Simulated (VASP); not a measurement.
# La2Ga4HO in VASP: single point with PBEsol

Aim: the single point of La2Ga4HO with PBEsol.

Program: VASP 6.6.1. These are calculated values, not measurements. Logs are shortened: lines on timing, memory, paths and dates and some standing lists are left out, and cuts for length are marked.

### 1 The cell of the first run

The cell holds a slab with vacuum, 8 atoms: a = 4.273 Å, b = 4.380 Å, c = 26.048 Å, α = 90.00°, β = 90.00°, γ = 90.00°.

### 2 Single point, PBEsol

Contents of INCAR:

```
SYSTEM = La2Ga4HO
PREC = Accurate ; ENCUT = 520
EDIFF = 1E-7 ; ISMEAR = 0
SIGMA = 0.1 ; LREAL = .FALSE.
LASPH = .TRUE. ; NELM = 80
ALGO = Normal ; ISIF = 2
LWAVE = .FALSE. ; LCHARG = .TRUE.
LDIPOL = .TRUE. ; IDIPOL = 3
DIPOL = 0.5 0.5 0.484 ; GGA = PS
LELF = .TRUE. ; LVHAR = .TRUE.
LVACPOTAV = .TRUE. ; NBANDS = 50
```

Contents of KPOINTS:

```
Automatic mesh
0
G
  7 7 1
  0 0 0
```

Contents of POSCAR:

```
La2Ga4HO
1.0
    4.2731896806      0.0000000000      0.0000000000
    0.0000000000      4.3800531886      0.0000000000
    0.0000000000      0.0000000000     26.0478180309
Ga La O H
4 2 1 1
Direct
    0.0000000000      0.5000000000      0.3263229185
    0.0000000000      0.5000000000      0.4210382305
    0.4992819441      0.5035255425      0.4704615431
    0.4984749016      0.4030183019      0.5671494150
    0.5000000000      0.0000000000      0.3736805745
    0.0047915665     -0.0202190749      0.5162055503
    0.9363476061      0.5726456477      0.5806460038
    0.9897915890      0.5475180389      0.6167785429
```

Potentials or basis: VASP PAW PBE potentials, release 64 (Ga_d, La, O, H).

The run is started by

```bash
cat potpaw_PBE.64/Ga_d/POTCAR potpaw_PBE.64/La/POTCAR potpaw_PBE.64/O/POTCAR potpaw_PBE.64/H/POTCAR > POTCAR
mpirun -np 1 vasp_std > vasp.out
```

OUTCAR:

```text
SYSTEM = La2Ga4HO
   PREC = Accurate
   ENCUT = 520
   EDIFF = 1E-7
   ISMEAR = 0
   LREAL = .FALSE.
   LASPH = .TRUE.
   NELM = 80
   ISIF = 2
   GGA = PS

 ion  position               nearest neighbor table
   1  0.000  0.500  0.326-   2 2.47   5 3.30   5 3.30   5 3.30   5 3.30
   2  0.000  0.500  0.421-   1 2.47   3 2.49   3 2.50   6 3.25   5 3.30   5 3.30   5 3.30   5 3.30

   3  0.499  0.504  0.470-   2 2.49   2 2.50   4 2.56   6 3.20   6 3.23
   4  0.498  0.403  0.567-   7 2.04   3 2.56   6 3.11   6 3.14
   5  0.500  0.000  0.374-   1 3.30   2 3.30   1 3.30   2 3.30   1 3.30   2 3.30   1 3.30   2 3.30

   6  0.005  0.980  0.516-   7 2.47   4 3.11   4 3.14   3 3.20   3 3.23   2 3.25
   7  0.936  0.573  0.581-   8 0.97   4 2.04   6 2.47
   8  0.990  0.548  0.617-   7 0.97

  LATTYP: Found a simple orthorhombic cell.
 ALAT       =     4.2731896806
 B/A-ratio  =     1.0250079018
 C/A-ratio  =     6.0956381480

  Lattice vectors:

 A1 = (   4.2731896806,   0.0000000000,   0.0000000000)
 A2 = (   0.0000000000,   4.3800531886,   0.0000000000)
 A3 = (   0.0000000000,   0.0000000000,  26.0478180309)

Analysis of symmetry for initial positions (statically):
=====================================================================
 Subroutine PRICEL returns:
 Original cell was already a primitive cell.

 Routine SETGRP: Setting up the symmetry group for a
 simple orthorhombic supercell.

 Subroutine GETGRP returns: Found  1 space group operations
 (whereof  1 operations were pure point group operations)
 out of a pool of  8 trial point group operations.

The static configuration has the point symmetry C_1 .

Analysis of symmetry for dynamics (positions and initial velocities):
=====================================================================
 Subroutine PRICEL returns:
 Original cell was already a primitive cell.

 Routine SETGRP: Setting up the symmetry group for a
 simple orthorhombic supercell.

 Subroutine GETGRP returns: Found  1 space group operations
 (whereof  1 operations were pure point group operations)
 out of a pool of  8 trial point group operations.

The dynamic configuration has the point symmetry C_1 .

 Subroutine INISYM returns: Found  1 space group operations
 (whereof  1 operations are pure point group operations),
 and found     1 'primitive' translations

----------------------------------------------------------------------------------------

                                     Primitive cell

  volume of cell :     487.5318

  direct lattice vectors                    reciprocal lattice vectors
     4.273189681  0.000000000  0.000000000     0.234017227  0.000000000  0.000000000
     0.000000000  4.380053189  0.000000000     0.000000000  0.228307730  0.000000000
     0.000000000  0.000000000 26.047818031     0.000000000  0.000000000  0.038390932

  length of vectors
     4.273189681  4.380053189 26.047818031     0.234017227  0.228307730  0.038390932

  position of ions in fractional coordinates (direct lattice)
     0.000000000  0.500000000  0.326322918
     0.000000000  0.500000000  0.421038231
     0.499281944  0.503525543  0.470461543
     0.498474902  0.403018302  0.567149415
     0.500000000  0.000000000  0.373680574
     0.004791567  0.979780925  0.516205550
     0.936347606  0.572645648  0.580646004
     0.989791589  0.547518039  0.616778543

  ion indices of the primitive-cell ions
   primitive index   ion index
                 1           1
                 2           2
                 3           3
                 4           4
                 5           5
                 6           6
                 7           7
                 8           8

----------------------------------------------------------------------------------------

 KPOINTS: Automatic mesh

Automatic generation of k-mesh.
 Grid dimensions read from file:
 generate k-points for:    7    7    1

 Generating k-lattice:

  Cartesian coordinates                     Fractional coordinates (reciprocal lattice)
     0.033431032  0.000000000  0.000000000     0.142857143  0.000000000  0.000000000
     0.000000000  0.032615390  0.000000000     0.000000000  0.142857143  0.000000000
     0.000000000  0.000000000  0.038390932     0.000000000  0.000000000  1.000000000

  Length of vectors
     0.033431032  0.032615390  0.038390932

  Shift w.r.t. Gamma in fractional coordinates (k-lattice)
     0.000000000  0.000000000  0.000000000

 Subroutine IBZKPT returns following result:
 ===========================================

 Found     25 irreducible k-points:

 Following reciprocal coordinates:
            Coordinates               Weight
  0.000000  0.000000  0.000000      1.000000
  0.142857  0.000000  0.000000      2.000000
  0.285714  0.000000  0.000000      2.000000
  0.428571  0.000000  0.000000      2.000000
  0.000000  0.142857  0.000000      2.000000
  0.142857  0.142857  0.000000      2.000000
[... 16 lines left out ...]
  0.285714 -0.428571  0.000000      2.000000
  0.428571  0.428571  0.000000      2.000000
   k-points           NKPTS =     25   k-points in BZ     NKDIM =     25   number of bands    NBANDS=     50
   number of dos      NEDOS =    301   number of ions     NIONS =      8
   total plane-waves  NPLWV = 225792
   dimension x,y,z NGX =    32 NGY =   36 NGZ =  196
   dimension x,y,z NGXF=    64 NGYF=   72 NGZF=  392
   ions per type =               4   2   1   1
   NGX,Y,Z   is equivalent  to a cutoff of  12.45, 13.66, 12.51 a.u.
   NGXF,Y,Z  is equivalent  to a cutoff of  24.90, 27.33, 25.02 a.u.
 SYSTEM =  La2Ga4HO
   PREC   = accura    normal or accurate (medium, high low for compatibility)
   ISTART =      0    job   : 0-new  1-cont  2-samecut
   ICHARG =      2    charge: 1-file 2-atom 10-const
   ISPIN  =      1    spin polarized calculation?
   LNONCOLLINEAR =      F non collinear calculations
   LSORBIT =      F    spin-orbit coupling
   LASPH  =      T    aspherical Exc in radial PAW
   ENCUT  =  520.0 eV  38.22 Ry    6.18 a.u.   7.95  8.14 48.43*2*pi/ulx,y,z
   NELM   =     80;   NELMIN=  2; NELMDL= -5     # of ELM steps
   EDIFF  = 0.1E-06   stopping-criterion for ELM
   LREAL  =      F    real-space projection
   EDIFFG = 0.1E-05   stopping-criterion for IOM
   NSW    =      0    number of steps for IOM
   IBRION =     -1    ionic relax: 0-MD 1-quasi-New 2-CG
   NFREE  =      0    steps in history (QN), initial steepest desc. (CG)
   ISIF   =      2    stress and relaxation
   ISYM   =      2    0-nonsym 1-usesym 2-fastsym
   POTIM  = 0.5000    time-step for ionic-motion
   TEBEG  =    0.0;   TEEND  =   0.0 temperature during run
   PSTRESS=    0.0 pullay stress
   NELECT =      81.0000    total number of electrons
   NUPDOWN=      -1.0000    fix difference up-down
   EMIN   =  10.00;   EMAX   =-10.00  energy-range for DOS
   EFERMI =   0.00;   METHOD = LEGACY
   ISMEAR =     0;   SIGMA  =   0.10  broadening in eV -4-tet -1-fermi 0-gaus
   EFERMI_NEDOS =   21; number of points for ismear=-14 and -15
   IALGO  =     38    algorithm
   IMIX   =      4    mixing-type and parameters
     AMIX     =   0.40;   BMIX     =  1.00
     AMIX_MAG =   1.60;   BMIX_MAG =  1.00
  volume/ion in A,a.u.               =      60.94       411.25
  Fermi-wavevector in a.u.,A,eV,Ry     =   0.899986  1.700726 11.020365  0.809974
  Thomas-Fermi vector in A             =   2.022887
   LORBIT       =      0    0 simple, 1 ext, 2 COOP (PROOUT), +10 PAW based schemes
   GGA     = PS    functional components
   LHFCALC =     F    Hartree Fock is set to
   AEXX    =    0.0000 exact exchange contribution
   IVDW    =     0    specifies the selected vdW correction
   LEPSILON=     F    determine dielectric tensor
   LRPA    =     F    only Hartree local field effects (RPA)
 non-spin polarized calculation
 Gauss-broadening in eV      SIGMA  =   0.10
  energy-cutoff  :      520.00
  volume of cell :      487.53
 maximum number of plane-waves:     13193
 NGX is ok and might be reduce to    32
   NGX = 15   NGY = 17   NGZ = 97

 number of electron      81.0000000 magnetization

 dipolmoment           0.000000      0.000000     -0.161244 electrons x Angstroem

 Free energy of the ion-electron system (eV)
  ---------------------------------------------------
  ext. energy  EPLUGINS =         0.00000000
  ---------------------------------------------------
  free energy    TOTEN  =       -36.97008450 eV

  energy without entropy =      -36.94150888  energy(sigma->0) =      -36.95579669

 E-fermi :  -0.4907     XC(G=0):  -4.0091

 val. band max:       -0.4977828490   @ k =   0.4286   0.4286   0.0000
 cond. band min:      -0.4540947174   @ k =   0.2857   0.0000   0.0000
 fundamental gap:      0.0436881315
 Fermi energy:        -0.4907208932

 k-point     1 :       0.0000    0.0000    0.0000
  band No.  band energies     occupation
      1     -33.2643      2.00000
      2     -33.1304      2.00000
      3     -21.8279      2.00000
      4     -17.1009      2.00000
      5     -16.9958      2.00000
      6     -16.8723      2.00000
[... 42 lines left out ...]
     49       1.4802      0.00000
     50       1.5661      0.00000

 k-point     2 :       0.1429    0.0000    0.0000
  band No.  band energies     occupation
      1     -33.2615      2.00000
      2     -33.1278      2.00000
      3     -21.8201      2.00000
      4     -17.0953      2.00000
      5     -16.9924      2.00000
      6     -16.9245      2.00000
[... 42 lines left out ...]
     49       1.5223      0.00000
     50       1.5812      0.00000

 k-point     3 :       0.2857    0.0000    0.0000
  band No.  band energies     occupation
      1     -33.2551      2.00000
      2     -33.1219      2.00000
      3     -21.8025      2.00000
      4     -17.0892      2.00000
      5     -17.0636      2.00000
      6     -16.9526      2.00000
[... 1102 lines left out ...]
     49       1.5423      0.00000
     50       1.5673      0.00000

 k-point    24 :       0.4286    0.4286    0.0000
  band No.  band energies     occupation
      1     -33.2372      2.00000
      2     -33.1074      2.00000
      3     -21.8121      2.00000
      4     -17.1939      2.00000
      5     -17.1108      2.00000
      6     -16.9944      2.00000
[... 42 lines left out ...]
     49       1.5670      0.00000
     50       1.5895      0.00000

 [... further k-points ...]

------------------------ aborting loop because EDIFF is reached ----------------------------------------

  FORCE on cell =-STRESS in cart. coord.  units (eV):
  Direction    XX          YY          ZZ          XY          YZ          ZX
  --------------------------------------------------------------------------------------
  -------------------------------------------------------------------------------------
  Total       -1.5478911     -3.2882509      0.6939718     -0.4494659      0.0314453      0.0607783
  in kB       -5.0868400    -10.8061906      2.2806020     -1.4770815      0.1033388      0.1997361
  external PRESSURE =      -4.5374762 kB  Pullay stress =       0.0000000 kB

 VOLUME and BASIS-vectors are now :
 -----------------------------------------------------------------------------
  energy-cutoff  :      520.00
  volume of cell :      487.53
      direct lattice vectors                 reciprocal lattice vectors
     4.273189681  0.000000000  0.000000000     0.234017227  0.000000000  0.000000000
     0.000000000  4.380053189  0.000000000     0.000000000  0.228307730  0.000000000
     0.000000000  0.000000000 26.047818031     0.000000000  0.000000000  0.038390932

 POSITION                                       TOTAL-FORCE (eV/Angst)
 -----------------------------------------------------------------------------------
      0.00000      2.19003      8.50000        -0.003853     -0.007207     -0.191609
      0.00000      2.19003     10.96713         0.002911      0.030406      0.259562
      2.13353      2.20547     12.25450         0.001184     -0.000819      0.022393
      2.13008      1.76524     14.77300        -0.011344     -0.004304     -0.024063
      2.13659      0.00000      9.73356         0.004513     -0.014523     -0.095380
      0.02048      4.29149     13.44603        -0.017698     -0.020302      0.014786
      4.00119      2.50822     15.12456        -0.019299      0.021917     -0.107410
      4.22957      2.39816     16.06574         0.043585     -0.005168      0.121721
 -----------------------------------------------------------------------------------
    total drift:                                0.000543      0.000633      0.000786

  FREE ENERGIE OF THE ION-ELECTRON SYSTEM (eV)
  ---------------------------------------------------
  free  energy   TOTEN  =       -36.9700845003 eV

  energy  without entropy=      -36.9415088756  energy(sigma->0) =      -36.95579669

 vacuum level on the upper side and lower side of the slab         2.571         4.130
```

It took 17 min on 1 thread of AMD EPYC 9R45 (Zen 5), shared host; peak memory 0.86 GiB.

Results:

| Property | Result |
| --- | --- |
| Free energy | -36.9701 eV |
| Largest force | 0.261 eV/Å |
| Band gap on the k mesh | zero (an odd number of electrons rules out a gap without spin polarisation) |

Forces in eV/Å, atoms in the order of the input:
```
Ga  -0.004 -0.007 -0.192
Ga   0.003  0.030  0.260
Ga   0.001 -0.001  0.022
Ga  -0.011 -0.004 -0.024
La   0.005 -0.015 -0.095
La  -0.018 -0.020  0.015
O   -0.019  0.022 -0.107
H    0.044 -0.005  0.122
```

Caveat: the PAW data sets were made with another functional, which shifts forces and pressure a little; spin-orbit coupling is left out, which moves the levels of the heavy elements.

The gap in the log of VASP goes by the Fermi energy; the results here count the filled bands.